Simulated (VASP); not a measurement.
These are PBE GGA, VASP's PBE PAW potentials (set 64) (plane waves; VASP) values and carry that method's errors.

VASP input:

File KPOINTS:
```
Automatic mesh
0
Gamma
9 9 9
0 0 0
```

File POSCAR:
```
K
4.5578170
 -0.5651003540   0.5752582870   0.5913879386
  0.5651003540  -0.5752582870   0.5913879386
  0.5651003540   0.5752582870  -0.5913879386
K
1
Cartesian
  0.0000000000   0.0000000000   0.0000000000
```

INCAR:
```
ENCUT = 400   ! plane-wave cut-off (eV)
ISMEAR = 1
SYSTEM = K
PREC = Accurate
LWAVE = .FALSE.
ISIF = 2   ! forces and stress, cell fixed
SIGMA = 0.1
LASPH = .TRUE.
EDIFF = 1E-6
LREAL = .FALSE.   ! projection in real space or not
GGA = PE   ! PBE
NELM = 100
LCHARG = .FALSE.
ALGO = Normal   ! blocked Davidson
```

POTCAR, in this order: K_sv (PBE.64 set). Program: vasp_std.

What VASP printed:

File OSZICAR:
```
       N       E                     dE             d eps       ncg     rms          rms(c)
DAV:   1     0.376255462048E+02    0.37626E+02   -0.32302E+03  2016   0.699E+02
DAV:   2    -0.111228673916E-01   -0.37637E+02   -0.37383E+02  2016   0.195E+02
DAV:   3    -0.103324666959E+01   -0.10221E+01   -0.10217E+01  3336   0.292E+01
DAV:   4    -0.104932744355E+01   -0.16081E-01   -0.16072E-01  3136   0.288E+00
DAV:   5    -0.104943594909E+01   -0.10851E-03   -0.10850E-03  3464   0.172E-01    0.203E+00
DAV:   6    -0.104946822611E+01   -0.32277E-04   -0.14006E-03  3248   0.278E-01    0.126E+00
DAV:   7    -0.104978185037E+01   -0.31362E-03   -0.29336E-03  3224   0.390E-01    0.560E-02
DAV:   8    -0.104983835053E+01   -0.56500E-04   -0.13613E-04  2912   0.158E-01    0.173E-02
DAV:   9    -0.104984976551E+01   -0.11415E-04   -0.14296E-05  3240   0.291E-02    0.443E-03
DAV:  10    -0.104984949845E+01    0.26706E-06   -0.15959E-06  2888   0.108E-02
   1 F= -.10498495E+01 E0= -.10497795E+01  d E =-.209912E-03
```

### OUTCAR
```
------------------------ aborting loop because EDIFF is reached ----------------------------------------
  FORCE on cell =-STRESS in cart. coord.  units (eV):
  Direction    XX          YY          ZZ          XY          YZ          ZX
  --------------------------------------------------------------------------------------
  Total        0.0196164      0.0303784      0.0002316     -0.0000000      0.0000000      0.0000000
  in kB        0.4316574      0.6684738      0.0050969     -0.0000000      0.0000000      0.0000000
  external PRESSURE =       0.3684094 kB  Pullay stress =       0.0000000 kB
  volume of cell :       72.81
      direct lattice vectors                 reciprocal lattice vectors
    -2.575624000  2.621922000  2.695438000     0.000000000  0.190699800  0.185498609
     2.575624000 -2.621922000  2.695438000     0.194127714  0.000000000  0.185498609
     2.575624000  2.621922000 -2.695438000     0.194127714  0.190699800  0.000000000
 POSITION                                       TOTAL-FORCE (eV/Angst)
 -----------------------------------------------------------------------------------
      0.00000      0.00000      0.00000         0.000000     -0.000000      0.000000
 -----------------------------------------------------------------------------------
    total drift:                               -0.000000     -0.000000      0.000000
  FREE ENERGIE OF THE ION-ELECTRON SYSTEM (eV)
  ---------------------------------------------------
  free  energy   TOTEN  =        -1.0498494985 eV

  energy  without entropy=       -1.0496395869  energy(sigma->0) =       -1.04977953
```
(Selected blocks of OUTCAR.)

File OUTCAR:
```
 val. band max:       -0.0890834610   @ k =   0.4444   0.0000  -0.0000

 cond. band min:      -0.0529177958   @ k =   0.0000   0.4444  -0.0000


 Fermi energy:        -0.0842038158

 k-point     1 :       0.0000    0.0000    0.0000
  band No.  band energies     occupation
      1     -32.2243      2.00000
      2     -15.6727      2.00000
      3     -15.6726      2.00000
      4     -15.6725      2.00000
      5      -2.2679      2.00000
      6       4.1056      0.00000
      7       4.1987      0.00000
      8       4.3307      0.00000

 k-point     2 :       0.1111    0.0000   -0.0000
  band No.  band energies     occupation
      1     -32.2238      2.00000
      2     -15.6809      2.00000
      3     -15.6754      2.00000
      4     -15.6725      2.00000
      5      -2.1166      2.00000
      6       3.8611      0.00000
      7       4.0764      0.00000
      8       4.3998      0.00000

 k-point     3 :       0.2222    0.0000   -0.0000
  band No.  band energies     occupation
      1     -32.2226      2.00000
      2     -15.7019      2.00000
      3     -15.6820      2.00000
      4     -15.6722      2.00000
      5      -1.6748      2.00000
      6       3.0285      0.00000
      7       3.7216      0.00000
      8       4.7827      0.00000

 k-point     4 :       0.3333   -0.0000    0.0000
  band No.  band energies     occupation
      1     -32.2211      2.00000
      2     -15.7255      2.00000
      3     -15.6895      2.00000
      4     -15.6718      2.00000
      5      -0.9778      2.00000
      6       2.0037      0.00000
      7       3.3983      0.00000
      8       4.8536      0.00000

 k-point     5 :       0.4444    0.0000   -0.0000
  band No.  band energies     occupation
      1     -32.2202      2.00000
      2     -15.7407      2.00000
      3     -15.6943      2.00000
      4     -15.6716      2.00000
      5      -0.0891      1.08248
      6       0.9574     -0.00000
      7       3.2183      0.00000
...
```

The compound is K in the bcc structure. The cell was not relaxed at this level, and the lattice is strained from cubic to body-centred orthorhombic (Immm).
